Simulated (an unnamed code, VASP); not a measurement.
# TiTeS in two plane-wave programs, part 2 of 3

Wanted: the spread between two codes on one cell, functional and k mesh. The cell is taken from a series of runs on this material, whose earlier steps may have relaxed, scaled, displaced or heated it; both programs get it as it stands.

VASP 6.6.1 and the unnamed code.

So far: The starting structure; the unnamed code: zone-centre phonons, PBEsol, pair 1.

## (3) VASP: zone-centre phonons, PBEsol, pair 1

Level of this step: PBEsol, no spin polarisation; plane waves and PAW (Ti_sv, S, Te) (VASP).

The same cell, functional, mesh and smearing now go to VASP, with its own data sets.

Lines of VASP's logs that name or quote its potential files are left out.

File INCAR:

```
SYSTEM = TiTeS
PREC = Accurate
ENCUT = 500
EDIFF = 1E-08
NELM = 120
ISMEAR = 1
SIGMA = 0.2
LREAL = .FALSE.
ALGO = Normal
GGA = PS
NBANDS = 18
LASPH = .TRUE.
LORBIT = 11
LWAVE = .FALSE.
LCHARG = .FALSE.
ISIF = 2
IBRION = 8
GGA_COMPAT = .FALSE.
NELMDL = -8
KPAR = 2
```

File POSCAR:

```
TiTeS
1.0
    3.4502035293      0.0000000000      0.0000000000
   -1.7251017647      2.9879639046      0.0000000000
    0.0000000000      0.0000000000     30.0000000000
Ti S Te
1 1 1
Direct
    0.0000000000      0.0000000000      0.3393476156
    0.3333333333      0.6666666667      0.3819161551
    0.6666666667      0.3333333333      0.2754028962
```

File KPOINTS:

```
Automatic mesh
0
Gamma
15 15 1
0 0 0
```

The projector-augmented-wave data sets are Ti_sv, S and Te (PBE family, release 64).

Run with:

```console
mpirun -np 2 vasp_std
```

Numbers of over 12 decimals in the logs are rounded to 6 here.

Log:

```text
[banner, memory and clock lines left out]
running    2 mpi-ranks, on    1 nodes
 distrk:  each k-point on    1 cores,    2 groups
 distr:  one band on    1 cores,    1 groups

 POSCAR found type information on POSCAR TiS Te
 POSCAR found :  3 types and       3 ions
|                                                                             |
|               ----> ADVICE to this user running VASP <----                  |
|                                                                             |
|     You enforced a specific xc type in the INCAR file but a different       |
|     [... a line on the potential file left out ...]
|     I HOPE YOU KNOW WHAT YOU ARE DOING!                                     |
|                                                                             |

 LDA part: xc-table for (Slater+PW92), standard interpolation
 POSCAR, INCAR and KPOINTS ok, starting setup
 FFT: planning ... GRIDC
 FFT: planning ... GRID_SOFT
 FFT: planning ... GRID
 WAVECAR not read
 entering main loop
       N       E                     dE             d eps       ncg     rms          rms(c)
DAV:   1     0.164504455032E+03    0.16450E+03   -0.10243E+04  1196   0.963E+02
DAV:   2     0.177585917344E+01   -0.16273E+03   -0.15942E+03  1274   0.238E+02
DAV:   3    -0.206353739008E+02   -0.22411E+02   -0.22302E+02  1710   0.811E+01
DAV:   4    -0.217765551764E+02   -0.11412E+01   -0.11369E+01  1314   0.181E+01
DAV:   5    -0.218729169763E+02   -0.96362E-01   -0.96335E-01  1574   0.432E+00
DAV:   6    -0.218738084558E+02   -0.89148E-03   -0.89141E-03  1360   0.536E-01
DAV:   7    -0.218738432491E+02   -0.34793E-04   -0.34793E-04  1576   0.894E-02
DAV:   8    -0.218738435059E+02   -0.25684E-06   -0.25686E-06  1344   0.898E-03    0.143E+01
DAV:   9    -0.205833759540E+02    0.12905E+01   -0.27538E+01  1256   0.410E+01    0.105E+01
DAV:  10    -0.198213663217E+02    0.76201E+00   -0.21485E+01  1354   0.323E+01    0.629E+00
DAV:  11    -0.193152062612E+02    0.50616E+00   -0.27141E+00  1174   0.122E+01    0.210E+00
DAV:  12    -0.193308211794E+02   -0.15615E-01   -0.29055E-01  1276   0.367E+00    0.141E+00
DAV:  13    -0.193083718990E+02    0.22449E-01   -0.14512E-01  1162   0.303E+00    0.635E-01
DAV:  14    -0.193075491811E+02    0.82272E-03   -0.82763E-03  1128   0.752E-01    0.304E-01
[...]
DAV:  27    -0.193079621671E+02   -0.49719E-05   -0.14319E-07  1184   0.112E-03    0.574E-04
DAV:  28    -0.193079632206E+02   -0.10535E-05   -0.17630E-08  1138   0.662E-04    0.478E-04
DAV:  29    -0.193079645407E+02   -0.13201E-05   -0.14471E-08   990   0.501E-04    0.679E-04
DAV:  30    -0.193079649301E+02   -0.38936E-06   -0.10202E-08  1016   0.530E-04    0.976E-05
DAV:  31    -0.193079650427E+02   -0.11257E-06   -0.44188E-10   838   0.198E-04    0.397E-05
DAV:  32    -0.193079651110E+02   -0.68352E-07   -0.95138E-11   824   0.937E-05    0.769E-05
DAV:  33    -0.193079651282E+02   -0.17221E-07    0.21583E-10   746   0.555E-05    0.266E-05
DAV:  34    -0.193079651339E+02   -0.56389E-08    0.29696E-10   602   0.294E-05
   1 F= -.19307965E+02 E0= -.19308675E+02  d E =0.212810E-02
 Linear response reoptimize wavefunctions to high precision
DAV:   1    -0.193079651373E+02   -0.34283E-08    0.30066E-10   758   0.220E-05
DAV:   2    -0.193079651373E+02    0.14552E-10    0.31377E-10   598   0.876E-06
 Linear response DOF=           6
 Linear response progress:
  Degree of freedom:   1/  6
       N       E                     dE             d eps       ncg     rms          rms(c)
RMM:   1    -0.718421291951E+00   -0.71842E+00    0.11627E+01  4069   0.134E+02
RMM:   2    -0.680095698653E+00    0.38326E-01   -0.39995E-01  7188   0.516E+00    0.220E-01
RMM:   3    -0.677531776392E+00    0.25639E-02   -0.25506E-02  8153   0.114E+00    0.110E-01
[...]
RMM:   6    -0.760222786855E+00   -0.72849E-03   -0.60299E-04  2348   0.120E-01    0.153E-02
RMM:   7    -0.760440199462E+00   -0.21741E-03   -0.98131E-05  2403   0.480E-02    0.696E-03
RMM:   8    -0.760526091854E+00   -0.85892E-04   -0.28865E-05  2377   0.248E-02    0.349E-03
RMM:   9    -0.760506418811E+00    0.19673E-04   -0.67720E-06  2410   0.115E-02    0.167E-03
RMM:  10    -0.760545942498E+00   -0.39524E-04   -0.50045E-07  2373   0.656E-03    0.722E-04
RMM:  11    -0.760543537352E+00    0.24051E-05   -0.63328E-08  2521   0.332E-03    0.157E-04
RMM:  12    -0.760544535234E+00   -0.99788E-06    0.26038E-07  2475   0.194E-03    0.130E-04
RMM:  13    -0.760547839461E+00   -0.33042E-05   -0.92124E-08  2263   0.131E-03    0.157E-04
RMM:  14    -0.760546529185E+00    0.13103E-05   -0.17261E-07  2376   0.849E-04    0.816E-05
RMM:  15    -0.760548250712E+00   -0.17215E-05   -0.26655E-07  2267   0.614E-04    0.276E-05
RMM:  16    -0.760548375809E+00   -0.12510E-06   -0.19098E-07  2467   0.397E-04    0.192E-05
RMM:  17    -0.760547942412E+00    0.43340E-06   -0.11437E-07  2304   0.321E-04    0.338E-05
RMM:  18    -0.760548207350E+00   -0.26494E-06   -0.10116E-07  2485   0.221E-04    0.229E-05
RMM:  19    -0.760548382588E+00   -0.17524E-06   -0.10116E-07  2328   0.175E-04    0.163E-05
RMM:  20    -0.760548610584E+00   -0.22800E-06   -0.10027E-07  2245   0.159E-04    0.525E-06
RMM:  21    -0.760548570465E+00    0.40119E-07   -0.93436E-08  2495   0.120E-04    0.346E-06
[...]
RMM:  13    -0.100658132186E+00    0.36366E-07   -0.87247E-07 10819   0.243E-04    0.146E-05
RMM:  14    -0.100658159752E+00   -0.27566E-07   -0.31793E-07 11013   0.134E-04    0.900E-06
RMM:  15    -0.100658205575E+00   -0.45823E-07   -0.18584E-07 10845   0.787E-05    0.224E-06
RMM:  16    -0.100658216208E+00   -0.10633E-07   -0.49117E-08 11068   0.444E-05    0.156E-06
RMM:  17    -0.100658226729E+00   -0.10521E-07   -0.54546E-08 10788   0.262E-05    0.857E-07
RMM:  18    -0.100658230324E+00   -0.35953E-08   -0.13684E-08 10807   0.155E-05    0.116E-06
 first order change of Fermi-energy   0.29696E-03
 force on displaced ion       2 direction 1 :  -5.902   0.000   0.002
 Linear response progress:
  Degree of freedom:   4/  6
       N       E                     dE             d eps       ncg     rms          rms(c)
RMM:   1    -0.163803560516E+00   -0.16380E+00   -0.13615E-01  2371   0.202E+00
RMM:   2    -0.147253872915E+00    0.16550E-01   -0.12298E-02  1990   0.582E-01    0.199E-01
RMM:   3    -0.147600670441E+00   -0.34680E-03   -0.21031E-03  1756   0.338E-01    0.173E-01
RMM:   4    -0.147404418054E+00    0.19625E-03   -0.68397E-04  1830   0.239E-01    0.750E-02
RMM:   5    -0.147543378806E+00   -0.13896E-03   -0.26496E-04  1971   0.100E-01    0.347E-02
RMM:   6    -0.147567592460E+00   -0.24214E-04   -0.10475E-04  2182   0.579E-02    0.175E-02
RMM:   7    -0.147534254339E+00    0.33338E-04   -0.24427E-05  2340   0.282E-02    0.758E-03
RMM:   8    -0.147527027260E+00    0.72271E-05   -0.66187E-06  2305   0.139E-02    0.228E-03
RMM:   9    -0.147531721647E+00   -0.46944E-05   -0.27919E-06  2489   0.646E-03    0.152E-03
RMM:  10    -0.147533260720E+00   -0.15391E-05    0.19389E-06  2408   0.317E-03    0.571E-04
RMM:  11    -0.147531059883E+00    0.22008E-05    0.33331E-06  2318   0.179E-03    0.158E-04
RMM:  12    -0.147529978149E+00    0.10817E-05   -0.46844E-07  2440   0.925E-04    0.908E-05
RMM:  13    -0.147529276265E+00    0.70188E-06   -0.27096E-07  2211   0.637E-04    0.155E-04
RMM:  14    -0.147529145480E+00    0.13078E-06    0.55612E-07  2205   0.419E-04    0.635E-05
RMM:  15    -0.147528739910E+00    0.40557E-06    0.37853E-07  2260   0.266E-04    0.424E-05
RMM:  16    -0.147528673350E+00    0.66560E-07    0.18593E-07  2302   0.177E-04    0.267E-05
RMM:  17    -0.147528656447E+00    0.16903E-07    0.16199E-07  2402   0.962E-05    0.247E-05
RMM:  18    -0.147528669463E+00   -0.13016E-07    0.11199E-08  2327   0.681E-05    0.860E-06
RMM:  19    -0.147528653566E+00    0.15897E-07    0.62112E-08  2281   0.415E-05    0.868E-06
RMM:  20    -0.147528667889E+00   -0.14323E-07    0.18729E-08  2418   0.248E-05    0.493E-06
RMM:  21    -0.147528666945E+00    0.94391E-09    0.44856E-08  2363   0.165E-05    0.234E-06
 first order change of Fermi-energy  -0.11176E+01
 force on displaced ion       2 direction 3 :   0.000  -0.000  -9.320
 Linear response progress:
  Degree of freedom:   5/  6
       N       E                     dE             d eps       ncg     rms          rms(c)
RMM:   1    -0.386482528506E-01   -0.38648E-01   -0.13781E-02  9668   0.902E-01
RMM:   2    -0.365105525078E-01    0.21377E-02   -0.33500E-03  8394   0.288E-01    0.660E-02
RMM:   3    -0.366476017371E-01   -0.13705E-03   -0.71313E-04  9409   0.106E-01    0.355E-02
RMM:   4    -0.366975547822E-01   -0.49953E-04   -0.12274E-04 10059   0.414E-02    0.256E-02
RMM:   5    -0.367778717892E-01   -0.80317E-04   -0.27812E-05  8972   0.263E-02    0.285E-03
RMM:   6    -0.367713587961E-01    0.65130E-05   -0.96566E-06  9874   0.118E-02    0.184E-03
RMM:   7    -0.367694829272E-01    0.18759E-05   -0.22159E-06  9690   0.593E-03    0.135E-03
RMM:   8    -0.367680745783E-01    0.14083E-05   -0.26469E-07  9896   0.302E-03    0.433E-04
RMM:   9    -0.367678427602E-01    0.23182E-06   -0.78563E-07 10776   0.147E-03    0.182E-04
RMM:  10    -0.367678866357E-01   -0.43875E-07    0.44484E-07 10872   0.680E-04    0.753E-05
RMM:  11    -0.367679936659E-01   -0.10703E-06   -0.92116E-08 10806   0.362E-04    0.297E-05
RMM:  12    -0.367680099748E-01   -0.16309E-07    0.28409E-07 10883   0.194E-04    0.121E-05
RMM:  13    -0.367680310269E-01   -0.21052E-07   -0.43894E-08 10975   0.107E-04    0.444E-06
RMM:  14    -0.367680389873E-01   -0.79604E-08    0.75550E-08 10895   0.586E-05    0.149E-06
 first order change of Fermi-energy   0.31351E-03
 force on displaced ion       3 direction 1 :  -2.735   0.001  -0.001
 Linear response progress:
  Degree of freedom:   6/  6
       N       E                     dE             d eps       ncg     rms          rms(c)
RMM:   1    -0.908609262277E-01   -0.90861E-01    0.22899E-02  2275   0.125E+00
RMM:   2    -0.886104152876E-01    0.22505E-02   -0.50306E-03  2012   0.351E-01    0.120E-01
RMM:   3    -0.887415349658E-01   -0.13112E-03   -0.10186E-03  1948   0.196E-01    0.103E-01
RMM:   4    -0.887244569488E-01    0.17078E-04   -0.35061E-04  2011   0.135E-01    0.634E-02
RMM:   5    -0.887427643614E-01   -0.18307E-04   -0.11234E-04  2029   0.680E-02    0.479E-02
RMM:   6    -0.887918666253E-01   -0.49102E-04   -0.56736E-05  1992   0.588E-02    0.117E-02
RMM:   7    -0.887918626313E-01    0.39940E-08   -0.31258E-05  2369   0.290E-02    0.834E-03
RMM:   8    -0.887947744302E-01   -0.29118E-05   -0.58450E-06  2405   0.143E-02    0.250E-03
RMM:   9    -0.887949320961E-01   -0.15767E-06   -0.93949E-06  2453   0.588E-03    0.298E-03
RMM:  10    -0.887936389849E-01    0.12931E-05   -0.29624E-06  2400   0.331E-03    0.498E-03
RMM:  11    -0.887968751697E-01   -0.32362E-05   -0.22204E-06  2155   0.322E-03    0.156E-03
RMM:  12    -0.887984906308E-01   -0.16155E-05   -0.11998E-06  2200   0.182E-03    0.257E-04
RMM:  13    -0.887990393885E-01   -0.54876E-06   -0.80302E-07  2436   0.707E-04    0.146E-04
RMM:  14    -0.887999736677E-01   -0.93428E-06   -0.46596E-07  2186   0.552E-04    0.241E-04
RMM:  15    -0.888000960196E-01   -0.12235E-06   -0.10232E-06  2328   0.285E-04    0.108E-04
RMM:  16    -0.888003722373E-01   -0.27622E-06   -0.30168E-07  2132   0.255E-04    0.329E-05
RMM:  17    -0.888005178775E-01   -0.14564E-06   -0.39543E-07  2258   0.138E-04    0.248E-05
RMM:  18    -0.888005552933E-01   -0.37416E-07   -0.19012E-07  2409   0.754E-05    0.168E-05
RMM:  19    -0.888005615105E-01   -0.62172E-08   -0.10028E-07  2264   0.516E-05    0.172E-05
RMM:  20    -0.888005624454E-01   -0.93484E-09   -0.72612E-08  2233   0.397E-05    0.674E-06
 first order change of Fermi-energy  -0.88413E+00
 force on displaced ion       3 direction 3 :   0.000   0.000  -8.944
 Linear response finished
```

Parts of OUTCAR (step 3):

```text
ion  position               nearest neighbor table
   1  0.000  0.000  0.339-   2 2.37   2 2.37   2 2.37   3 2.77   3 2.77   3 2.77
   2  0.333  0.667  0.382-   1 2.37   1 2.37   1 2.37
   3  0.667  0.333  0.275-   1 2.77   1 2.77   1 2.77

  LATTYP: Found a hexagonal cell.
 ALAT       =     3.4502035293
 C/A-ratio  =     8.6951392129

 Subroutine GETGRP returns: Found  6 space group operations
 (whereof  6 operations were pure point group operations)

The static configuration has the point symmetry C_3v.

 Found     27 irreducible k-points:

   k-points           NKPTS =     27   k-points in BZ     NKDIM =     27   number of bands    NBANDS=     18

   dimension x,y,z NGX =    28 NGY =   28 NGZ =  224
   dimension x,y,z NGXF=    56 NGYF=   56 NGZF=  448

   ENCUT  =  500.0 eV  36.75 Ry    6.06 a.u.   6.29  6.29 54.70*2*pi/ulx,y,z

   NELECT =      24.0000    total number of electrons

 k-points in reciprocal lattice and weights: Automatic mesh
   0.00000000  0.00000000  0.00000000       0.004
   0.06666667  0.00000000  0.00000000       0.027
   0.13333333 -0.00000000  0.00000000       0.027
   0.20000000  0.00000000  0.00000000       0.027
   0.26666667 -0.00000000  0.00000000       0.027
   0.33333333  0.00000000  0.00000000       0.027
   0.40000000 -0.00000000  0.00000000       0.027
   0.46666667  0.00000000  0.00000000       0.027
   0.06666667  0.06666667  0.00000000       0.027
[...]
0.33333333  0.26666667  0.00000000       0.053
   0.33333333  0.33333333  0.00000000       0.009

 average (electrostatic) potential at core
       1 -83.6395       2 -94.0020       3 -96.4883

  Total        1.0275277      1.0275277      0.0508213     -0.0000000      0.0000000      0.0000000
  in kB        5.3230779      5.3230779      0.2632783     -0.0000000      0.0000000      0.0000000
  external PRESSURE =       3.6364780 kB  Pullay stress =       0.0000000 kB

  energy-cutoff  :      500.00
  volume of cell :      309.27
      direct lattice vectors                 reciprocal lattice vectors
     3.450203529  0.000000000  0.000000000     0.289837974  0.167338032  0.000000000
    -1.725101765  2.987963905  0.000000000     0.000000000  0.334676064  0.000000000
     0.000000000  0.000000000 30.000000000     0.000000000  0.000000000  0.033333333

 POSITION                                       TOTAL-FORCE (eV/Angst)
 -----------------------------------------------------------------------------------
      0.00000      0.00000     10.18043        -0.000000      0.000000      0.003423
     -0.00000      1.99198     11.45748         0.000000     -0.000000      0.020285
      1.72510      0.99599      8.26209        -0.000000      0.000000     -0.023708
 -----------------------------------------------------------------------------------
    total drift:                                0.000000     -0.000000     -0.000158

 Eigenvectors and eigenvalues of the dynamical matrix
 ----------------------------------------------------

   1 f  =   11.619436 THz    73.007068 2PiTHz  387.582657 cm-1    48.054103 meV
             X         Y         Z           dx          dy          dz
      0.000000  0.000000 10.180428     0.000000   -0.000000    0.761485
     -0.000000  1.991976 11.457485     0.000000    0.000000   -0.630359
      1.725102  0.995988  8.262087    -0.000000   -0.000000   -0.150958

   2 f  =    8.405496 THz    52.813287 2PiTHz  280.377159 cm-1    34.762322 meV
             X         Y         Z           dx          dy          dz
      0.000000  0.000000 10.180428    -0.456760    0.451948   -0.000000
     -0.000000  1.991976 11.457485     0.544624   -0.538886    0.000000
      1.725102  0.995988  8.262087     0.007109   -0.007034    0.000000

   3 f  =    8.405496 THz    52.813287 2PiTHz  280.377159 cm-1    34.762322 meV
             X         Y         Z           dx          dy          dz
      0.000000  0.000000 10.180428    -0.451948   -0.456760    0.000000
     -0.000000  1.991976 11.457485     0.538886    0.544624   -0.000000
      1.725102  0.995988  8.262087     0.007034    0.007109    0.000000

   4 f  =    6.227399 THz    39.127905 2PiTHz  207.723685 cm-1    25.754443 meV
             X         Y         Z           dx          dy          dz
      0.000000  0.000000 10.180428    -0.000000    0.000000   -0.434981
     -0.000000  1.991976 11.457485     0.000000   -0.000000   -0.669629
      1.725102  0.995988  8.262087     0.000000   -0.000000    0.601988

   5 f  =    3.684886 THz    23.152824 2PiTHz  122.914581 cm-1    15.239459 meV
             X         Y         Z           dx          dy          dz
      0.000000  0.000000 10.180428     0.424152   -0.419718   -0.000000
     -0.000000  1.991976 11.457485     0.361483   -0.357704   -0.000000
      1.725102  0.995988  8.262087    -0.441225    0.436613    0.000000

   6 f  =    3.684886 THz    23.152824 2PiTHz  122.914581 cm-1    15.239459 meV
             X         Y         Z           dx          dy          dz
      0.000000  0.000000 10.180428     0.419718    0.424152    0.000000
     -0.000000  1.991976 11.457485     0.357704    0.361483    0.000000
      1.725102  0.995988  8.262087    -0.436613   -0.441225    0.000000

   7 f/i=    0.003189 THz     0.020039 2PiTHz    0.106384 cm-1     0.013190 meV
             X         Y         Z           dx          dy          dz
      0.000000  0.000000 10.180428    -0.116155    0.466426   -0.000000
     -0.000000  1.991976 11.457485    -0.094943    0.381249   -0.000000
      1.725102  0.995988  8.262087    -0.189444    0.760724    0.000000

   8 f/i=    0.003189 THz     0.020039 2PiTHz    0.106384 cm-1     0.013190 meV
             X         Y         Z           dx          dy          dz
      0.000000  0.000000 10.180428    -0.466426   -0.116155    0.000000
     -0.000000  1.991976 11.457485    -0.381249   -0.094943   -0.000000
      1.725102  0.995988  8.262087    -0.760724   -0.189444    0.000000

   9 f/i=    0.004599 THz     0.028897 2PiTHz    0.153411 cm-1     0.019021 meV
             X         Y         Z           dx          dy          dz
      0.000000  0.000000 10.180428    -0.000000    0.000000   -0.480554
     -0.000000  1.991976 11.457485     0.000000   -0.000000   -0.392741
      1.725102  0.995988  8.262087     0.000000   -0.000000   -0.784106

 ELASTIC MODULI CONTR FROM IONIC RELAXATION (kBar)
 Direction    XX          YY          ZZ          XY          YZ          ZX
 --------------------------------------------------------------------------------
 XX        -103.5665    -63.5565   -137.0140      0.0000     45.4868     -0.0000
 YY         -63.5565   -103.5665   -137.0140      0.0000    -45.4868      0.0000
 ZZ        -137.0140   -137.0140   -266.8775      0.0000     -0.0000      0.0000
 XY           0.0000      0.0000      0.0000    -20.0050      0.0000     41.5348
 YZ          45.4868    -45.4868     -0.0000      0.0000   -126.4869      0.0000
 ZX          -0.0000      0.0000      0.0000     41.5348      0.0000    -98.3755
 --------------------------------------------------------------------------------
```

This run has no spin polarisation, so a moment on Ti, if there is one, isn't seen. Energies printed during the response cycles are not total energies of the cell.

## (4) Side by side

Known differences besides the potentials themselves: the unnamed code cuts the interaction across the vacuum, VASP repeats the sheet without a dipole correction; the data sets hold 34 valence electrons in the unnamed code (on its PAW soft_1 files) and 24 in VASP; the cutoff is 420 eV in the unnamed code and 500 eV in VASP; the unnamed code makes its cores anew for this functional, VASP keeps those of its PBE data sets. Total energies have different zeros and are not compared.

The two programs side by side:

```csv
quantity,unnamed code,VASP,difference
optical mode 1 to 2 (cm⁻¹),122.8,122.9,-0.12 %
optical mode 3 (cm⁻¹),207.6,207.7,-0.05 %
optical mode 4 to 5 (cm⁻¹),279.6,280.4,-0.26 %
optical mode 6 (cm⁻¹),387.1,387.6,-0.12 %
```

Modes are paired by rising frequency, not by their patterns, so a pair may set unlike modes beside each other; they are those without the splitting of longitudinal modes. Where the cell holds vacuum, a pressure given here is an average over it and none of the material.

(Continued in part 3 of 3.)

[Lines on the potential files, build, host, timing and source positions are cut from VASP's logs without a mark.]

[Logs are printed without paths, hosts, clocks, repeated set-up lines and the standing remarks that a program may print on its own settings, such as how far it seeks lower states.]

[Hosts, paths, dates, database ids (printed as entryN), source tags and the programs' standing remarks are cut or masked in the printed files.]

[VASP runs that did not converge can be left out without a line of their own.]
